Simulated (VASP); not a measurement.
Output of a VASP run:

File OSZICAR:
```
       N       E                     dE             d eps       ncg     rms          rms(c)
DAV:   1     0.304671585708E+03    0.30467E+03   -0.19246E+04  1680   0.166E+03
DAV:   2    -0.164210746206E+03   -0.46888E+03   -0.46052E+03  1704   0.559E+02
DAV:   3    -0.196790956634E+03   -0.32580E+02   -0.31870E+02  2736   0.134E+02
DAV:   4    -0.198596368444E+03   -0.18054E+01   -0.17969E+01  2648   0.334E+01
DAV:   5    -0.198679362700E+03   -0.82994E-01   -0.82862E-01  2688   0.625E+00    0.259E+01
DAV:   6    -0.184973022257E+03    0.13706E+02   -0.11225E+01  2312   0.335E+01    0.772E+00
DAV:   7    -0.184014902601E+03    0.95812E+00   -0.30657E+00  2784   0.127E+01    0.345E+00
DAV:   8    -0.184666103079E+03   -0.65120E+00   -0.79947E-01  2000   0.629E+00    0.233E+00
DAV:   9    -0.184292573342E+03    0.37353E+00   -0.18161E+00  2544   0.974E+00    0.186E+00
DAV:  10    -0.184602146261E+03   -0.30957E+00   -0.13856E+00  2248   0.861E+00    0.328E-01
DAV:  11    -0.184712813616E+03   -0.11067E+00   -0.97087E-02  2320   0.273E+00    0.241E-01
DAV:  12    -0.184710060778E+03    0.27528E-02   -0.69581E-03  2568   0.651E-01    0.212E-01
DAV:  13    -0.184713156601E+03   -0.30958E-02   -0.11946E-02  2680   0.809E-01    0.482E-02
DAV:  14    -0.184713052910E+03    0.10369E-03   -0.10097E-03  2424   0.284E-01    0.239E-02
DAV:  15    -0.184713161277E+03   -0.10837E-03   -0.10219E-04  2640   0.791E-02    0.223E-02
DAV:  16    -0.184713396325E+03   -0.23505E-03   -0.20509E-04  2016   0.113E-01    0.943E-03
DAV:  17    -0.184713398173E+03   -0.18483E-05   -0.15402E-05  2848   0.337E-02    0.734E-03
DAV:  18    -0.184713396385E+03    0.17882E-05   -0.48482E-06  2152   0.199E-02    0.415E-03
DAV:  19    -0.184713397598E+03   -0.12134E-05   -0.10474E-06  2800   0.738E-03    0.310E-03
DAV:  20    -0.184713397580E+03    0.18313E-07   -0.10172E-06  2576   0.643E-03    0.752E-04
DAV:  21    -0.184713398224E+03   -0.64361E-06   -0.46079E-07  1848   0.556E-03    0.852E-04
DAV:  22    -0.184713398212E+03    0.11951E-07   -0.46157E-08  1256   0.231E-03
   1 F= -.18397490E+03 E0= -.18397474E+03  d E =-.183975E+03
```

**OUTCAR**
```
------------------------ aborting loop because EDIFF is reached ----------------------------------------
  FORCE on cell =-STRESS in cart. coord.  units (eV):
  Direction    XX          YY          ZZ          XY          YZ          ZX
  --------------------------------------------------------------------------------------
  Total        0.7383986      0.7383986      0.7383986      0.0000000     -0.0000000      0.0000000
  in kB       19.9973249     19.9973249     19.9973249      0.0000000     -0.0000000      0.0000000
  external PRESSURE =      -0.0026751 kB  Pullay stress =      20.0000000 kB
  volume of cell :       59.16
      direct lattice vectors                 reciprocal lattice vectors
     3.896516458  0.000000000  0.000000000     0.256639491  0.000000000  0.000000000
     0.000000000  3.896516458  0.000000000     0.000000000  0.256639491  0.000000000
     0.000000000  0.000000000  3.896516458     0.000000000  0.000000000  0.256639491
 POSITION                                       TOTAL-FORCE (eV/Angst)
 -----------------------------------------------------------------------------------
      0.00000      0.00000      0.00000         0.000000      0.000000      0.000000
      1.94826      1.94826      0.00000         0.000000      0.000000      0.000000
      0.00000      1.94826      1.94826         0.000000      0.000000      0.000000
      1.94826      0.00000      1.94826         0.000000      0.000000      0.000000
 -----------------------------------------------------------------------------------
    total drift:                                0.000000      0.000000      0.000000
  FREE ENERGIE OF THE ION-ELECTRON SYSTEM (eV)
  ---------------------------------------------------
  free  energy   TOTEN  =      -184.7133982117 eV

  energy  without entropy=     -184.7129267141  energy(sigma->0) =     -184.71324105
  enthalpy is  TOTEN    =      -183.9749008328 eV   P V=        0.7384973789

 reached required accuracy - stopping structural energy minimisation
```
(Selected blocks of OUTCAR.)

**POSCAR**
```
NbIr3
1
    3.8965164584     0.0000000000    -0.0000000000
   -0.0000000000     3.8965164584    -0.0000000000
   -0.0000000000     0.0000000000     3.8965164584
Nb Ir
1 3
Direct
  0.0000000000   0.0000000000   0.0000000000
  0.5000000000   0.5000000000   0.0000000000
  0.0000000000   0.5000000000   0.5000000000
  0.5000000000   0.0000000000   0.5000000000
```

Q: Reconstruct the remaining input files.

A: This is not unique; one that fits is the input of the run itself, r2SCAN meta-GGA, plane waves, VASP's PBE PAW potentials (set 64).

INCAR:
```
SYSTEM  =  NbIr3
PREC  =  Accurate; ENCUT  =  480; LREAL  =  .False.
LASPH  =  .True.
EDIFF  =  1E-7; NELM  =  100; ALGO  =  Normal
LMAXMIX  =  6; LMIXTAU  =  .True.
ISMEAR  =  1; SIGMA  =  0.1
METAGGA  =  R2SCAN
IBRION  =  2; NSW  =  40; ISIF  =  3
EDIFFG  =  -0.01; PSTRESS  =  20
LWAVE  =  .False.; LCHARG  =  .False.
```

KPOINTS:
```
Regular mesh
0
gamma
  8 8 8
```

POTCAR, in this order: Nb_sv Ir (PBE.64 set). Program: vasp_std.

The structure comes from a computed database's NbIr3 entry (Pm-3m); how it stands against other phases isn't given here. It was relaxed first under an external pressure of 2 GPa.
